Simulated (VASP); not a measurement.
Given:

```
CELL_PARAMETERS angstrom
      1.47772    -2.55949     0.00000
      1.47772     2.55949     0.00000
      0.00000     0.00000     5.46958
ATOMIC_POSITIONS crystal
  Cd 0.33333 0.66667 0.25000
  Cd 0.66667 0.33333 0.75000
```

These are PBEsol GGA, VASP's PBE PAW potentials (set 64) (plane waves; VASP) values and carry that method's errors. Run with 480 eV cut-off, 14×14×6 Γ-centred mesh, first-order Methfessel-Paxton smearing of 0.10 eV, potentials Cd.

The given cell is not relaxed at this level: it is under a pressure of about 1.1 GPa, so the volume changes below are not counted from zero pressure. Other phases were not tried.

**Question.** The cell is relaxed at 15 GPa. What happens?

**Answer.** The volume per atom goes from 20.69 to 17.77 Å³ (-14.1 %), and the cell becomes a = b = 2.895 Å, c = 4.897 Å, α = β = 90.00°, γ = 120.00°, space group P6_3/mmc.

**Question.** The cell is relaxed at 30 GPa. What happens?

**Answer.** The volume per atom goes from 20.69 to 16.27 Å³ (-21.3 %), and the cell becomes a = 2.8250 Å, b = 2.8250 Å, c = 4.7082 Å, α = 90.00°, β = 90.00°, γ = 120.00°, space group P6_3/mmc.

Failed runs are left out, and for metals the shear rows, which the mesh's noise covers.

The compound is Cd in the hcp structure.
